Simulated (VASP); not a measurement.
Consider the following.

```
LiH
1.0
    2.82727     0.00000     0.00000
    0.00000     2.82727     0.00000
    0.00000     0.00000    26.69500
Li H
6 6
Direct
  0.00000   0.50000   0.31403
  0.50000   0.00000   0.38744
  0.00000   0.50000   0.46252
  0.50000   0.00000   0.53748
  0.00000   0.50000   0.61256
  0.50000   0.00000   0.68597
  0.00000   0.50000   0.38747
  0.50000   0.00000   0.31197
  0.00000   0.50000   0.53745
  0.50000   0.00000   0.46255
  0.00000   0.50000   0.68803
  0.50000   0.00000   0.61253
```

Level of theory: PBE GGA, VASP's PBE PAW potentials (set 64) (plane waves; VASP). Run with PREC = Normal, 450 eV cut-off, 7×7×1 Γ-centred mesh, Gaussian smearing of 0.050 eV, potentials Li_sv H.

Question: Estimate the energy per atom (σ→0).

Answer: 
```yaml
energy per atom (σ→0): -3.039 eV/atom
```

Total energies compare only between runs with the same potentials, cut-off and functional.

The cell is a thin slab with vacuum, built from LiH (rock salt): (100) face.
